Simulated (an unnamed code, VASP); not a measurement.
## Cross-check of ZrSe2 between VASP and the unnamed code

One calculation is typed for both programs; each brings its own data sets. How far apart do they land? The cell is taken from a series of runs on this material, whose earlier steps may have relaxed, scaled, displaced or heated it; both programs get it as it stands.

Main program and level: unnamed code; plane waves, with VASP 6.6.1 beside it; LDA.

### Step 1. The structure

The cell holds 3 atoms: 1 Zr and 2 Se. Cell: a = 3.794 Å, b = 3.659 Å, c = 30.460 Å, α = 90.0°, β = 90.0°, γ = 121.2°. Vacuum lies along c.

### Step 2. The unnamed code: zone-centre phonons, LDA, pair 1

The unnamed code runs on its PAW soft_1 files.

Second derivatives magnify differences that forces hide, and they need a tight electronic threshold.

Input file input.yaml:

```yaml
crystal:
  lattice:
    - [3.7937332479, 0.0, 0.0]
    - [-1.896866624, 3.1290184457, 0.0]
    - [0.0, 0.0, 30.46]
  atoms:
    - { symbol: Zr, position: [0.3298697541, 0.6597395082, 0.3282994091] }
    - { symbol: Se, position: [0.6683984563, 0.3367969125, 0.3823845992] }
    - { symbol: Se, position: [0.6683984563, 0.3367969125, 0.274214219] }
  periodic: [true, true, false]
kpoints:
  mp_grid: { grid: [9, 9, 1] }
hamiltonian:
  xc: lda
  pseudopotentials: { kind: paw, paw: { folder: soft_1 }, xc_functional: pbe }
scf:
  occupations: { method: fixed }
output:
  eigenvalues: true
phonons:
  method: dfpt
```

Command:

```bash
$ dft run input.yaml --threads 4 --pin off --max-ram 16384MiB --backend cpu --events-out ev --progress --plain --runs-dir out
```

Numbers of over 12 decimals in the logs are rounded to 6 here.

The log of the run:

```text
Warning: crystal.symmetry: narrowed to the stabiliser of the run's FFT grids — unitary ops 4 → 2. A phonons.method: dfpt run fills in the rows of the dynamical matrix that it does not solve by its symmetry operations, which is exact only for operations that map its FFT grids onto themselves: filled in by any other, the frequencies could depend on the order in which like atoms are typed, or, by more than the grids' own error, on where the crystal sits among the grids' points. Excluded: 2 operations. The run can therefore solve more perturbations, solve them on more k-points, or both, and cost more. [rest of the remark cut]
Engine: dft, aarch64-unknown-linux-gnu
Pseudopotentials: kind: paw
Pseudopotential: Zr, paw, valence charge 12, recommended cutoff 420 eV (normal), soft_1/Zr.paw
Pseudopotential: Se, paw, valence charge 16, recommended cutoff 420 eV (normal), soft_1/Se.paw
Functional definition: SPW92
  exchange = slater_x
  correlation = pw_c
Crystal: 3 atoms, lattice volume = 361.580 Å³
Basis set: ecut = 420 eV, 7045 PW (Γ), exchange–correlation on 54×54×432 points (8 copies of the dense FFT grid, shifted against one another)
Bands: 27, of which v1, the nominal top of the filled ones, is band 22 counted from 1 (21 counted from 0)
Symmetry: 4 space group operations
k-points: 25 of 81 (irreducible under 2 space group operations, time reversal used)
Non-local potential: Zr, projectors of the file, l = 0: 3, l = 1: 2, l = 2: 2, l = 3: 1
Non-local potential: Se, projectors of the file, l = 0: 2, l = 1: 2, l = 2: 3, l = 3: 1
PAW form: soft (Blöchl's): semilocal exchange-correlation on the pseudo side does not see the compensation charge
PAW frozen core: Zr, regenerated for the run's functional, and the local potential with it (the file was generated under x = pbe(κ = 0.804, μ = 0.219515), c = pbe(β = 0.066725))
PAW frozen core: Se, regenerated for the run's functional, and the local potential with it (the file was generated under x = pbe(κ = 0.804, μ = 0.219515), c = pbe(β = 0.066725))
PAW one-centre angular grid: Zr, 590 points (default); XC on 64 Gauss nodes
PAW one-centre angular grid: Se, 590 points (default); XC on 64 Gauss nodes
Initial density: superposition of atomic densities (neutral atoms: chi_scale 0, normalization atom)
Initial wavefunctions: pseudopotential atomic-orbital guess
Functional: x = slater, c = lda
SCF iter   1: F=—  HF=-14847.997225 eV  |F-HF|=—  |Δ(HF+E_count)|=         —  Δρ=1.80e-2  dr2=1.86e0  ethr=3.10e-3  ⟨swp⟩=7.4  Hψ=3129  notcnv=0  defer=66
preconditioner: auto → Resta (q_TF=auto, 1.921 Å⁻¹)  ε∞=1.9  [insulator: Δε(μ)=1.107 eV  Ē_g=8.251 eV  n_scr=18 (ndim 8)  ℏωp=7.8 eV  f_vac=0.763  ε∞_Penn≈1.9  vacuum switching on, ρ_ref=4.9e-3 e/Å³]
SCF iter   2: F=—  HF=-14847.498397 eV  |F-HF|=—  |Δ(HF+E_count)|=   4.99e-1  Δρ=8.24e-3  dr2=4.93e-1  ethr=3.10e-3  ⟨swp⟩=4.0  Hψ=1441  notcnv=0  defer=64
SCF iter   3: F=—  HF=-14847.438839 eV  |F-HF|=—  |Δ(HF+E_count)|=   5.96e-2  Δρ=5.20e-3  dr2=2.20e-1  ethr=1.12e-3  ⟨swp⟩=3.7  Hψ=1123  notcnv=0  defer=71
SCF iter   4: F=—  HF=-14847.399357 eV  |F-HF|=—  |Δ(HF+E_count)|=   3.95e-2  Δρ=1.72e-3  dr2=7.71e-3  ethr=5.01e-4  ⟨swp⟩=3.0  Hψ=1091  notcnv=0  defer=72
SCF iter   5: F=—  HF=-14847.398812 eV  |F-HF|=—  |Δ(HF+E_count)|=   5.45e-4  Δρ=2.92e-4  dr2=2.06e-4  ethr=1.75e-5  ⟨swp⟩=3.4  Hψ=1507  notcnv=0  defer=75
SCF iter   6: F=—  HF=-14847.398837 eV  |F-HF|=—  |Δ(HF+E_count)|=   2.55e-5  Δρ=6.60e-5  dr2=1.27e-5  ethr=4.68e-7  ⟨swp⟩=3.3  Hψ=1202  notcnv=0  defer=75
SCF iter   7: F=—  HF=-14847.398845 eV  |F-HF|=—  |Δ(HF+E_count)|=   7.68e-6  Δρ=1.37e-5  dr2=4.16e-7  ethr=2.88e-8  ⟨swp⟩=3.0  Hψ=1287  notcnv=0  defer=74
SCF iter   8: F=—  HF=-14847.398920 eV  |F-HF|=—  |Δ(HF+E_count)|=   7.46e-5  Δρ=2.17e-6  dr2=2.89e-8  ethr=9.45e-10  ⟨swp⟩=3.2  Hψ=1118  notcnv=0  defer=71
SCF iter   9: F=—  HF=-14847.398920 eV  |F-HF|=—  |Δ(HF+E_count)|=  1.98e-10  Δρ=7.96e-7  dr2=1.82e-9  ethr=6.57e-11  ⟨swp⟩=3.4  Hψ=1130  notcnv=0  defer=69
SCF iter  10: F=-14847.398920 eV  HF=-14847.398920 eV  |F-HF|=8.44e-10  |Δ(HF+E_count)|=   5.39e-9  Δρ=1.09e-7  dr2=8.15e-11  ethr=1.00e-12  ⟨swp⟩=22.5  Hψ=6998  notcnv=0
SCF 1 converged in 10 iterations: F = -14847.398920 eV  dr2 = 8.15e-11
  greatest PAW one-centre occupation: 1.000 electrons in one spin orbital (limit 2), on the Se atom at site 1 (counted from 0), in its partial waves of l = 2
DFPT response loops at Γ: preconditioner auto → none (the input reference at scf.mixing.eps_inf says where Resta's filter doesn't serve); β = 0.50; Broyden in place of MSR1
SCF converged after 10 iterations
Free energy (F): -14847.398920 eV
Harris-Foulkes:  -14847.398920 eV  (|F-HF|=8.44e-10)
Internal energy: -14847.398920 eV  (E = F + TS)
E sigma→0 (E₀):  -14847.398920 eV
Fermi energy:    -6.475989 eV
--- Per-component energies (eV) ---
  E_band       = -1542.254744
  E_kinetic    = 538.874013
  E_local      = -93188.595747  (includes V_loc(G=0)·N_el)
  E_nonlocal   = -623.209264
  E_hartree    = 46290.243101
  E_xc         = -323.256869
  E_vxc        = -363.791682  (∫ρ·V_xc dr)
  E_paw        = -6950.336312  (= ΣΔE_a)
  E_vpaw       = -486.016065  (= ΣTr[D̂ρ^β])
  E_aug_tail   = -0.000772  (compensation charges beyond the density's cutoff)
  E_ewald      = 39404.077811
  E_core_change = 4.805120  (= ΣΔE_core)
  E_smearing   = -0.000000  (= −TS)
  E_closure    = -0.000000  (closes the sum)
  Σ components = -14847.398920   (vs F -14847.398920, Δ=0.00e0)
--- Band table (eV; the first three rows and the last of 25) ---
  k-point 0: bands = [... 18 lower, -7.7332, -7.0864, -6.8839, -6.7555, -4.5216, -3.0123, -3.0006, -2.9508, ... 1 higher]
  k-point 1: bands = [... 18 lower, -7.9624, -7.4138, -7.3174, -6.5214, -4.7064, -3.1650, -3.1186, -2.8250, ... 1 higher]
  k-point 2: bands = [... 18 lower, -8.1743, -7.7922, -7.7008, -6.6054, -5.2487, -3.2735, -3.0395, -2.9255, ... 1 higher]
  k-point 24: bands = [... 18 lower, -9.1303, -8.1136, -7.9829, -6.7758, -5.5958, -3.2088, -2.9954, -2.3681, ... 1 higher]
--- Phonons (Γ-DFPT): 9 representative perturbations + reference, on 25 of 81 k-points (Σ response iterations 36) ---
  ASR residual: 1.211e-4 → 0.000e0 eV/Å²; symmetrization residual: 1.442e-5 eV/Å²
  The last average, over the group as it would stand without the narrowing to the FFT grids, took up to 6.374e-6 eV/Å² of the zone centre's force constants
  ASR residual per site (eV/Å²): 1.21e-4 9.58e-5 8.69e-5
  Γ frequencies (cm⁻¹): 0.00 0.00 0.00 25.44 53.03 184.18 194.70 214.49 242.65
  non-analytic LO–TO correction: not included (Born effective charges unavailable; polar crystals: no LO–TO splitting at Γ)
```

Wall time 76 s (4 threads of Arm Neoverse V1, shared host); peak memory 1.3 GiB.

(Part 1 of 3 ends here.)

[Lines on the potential files, build, host, timing and source positions are cut from VASP's logs without a mark.]

[Logs are printed without paths, hosts, clocks, repeated set-up lines and the standing remarks that a program may print on its own settings, such as how far it seeks lower states.]

[Hosts, paths, dates, database ids (printed as entryN), source tags and the programs' standing remarks are cut or masked in the printed files.]

[VASP runs that did not converge can be left out without a line of their own.]
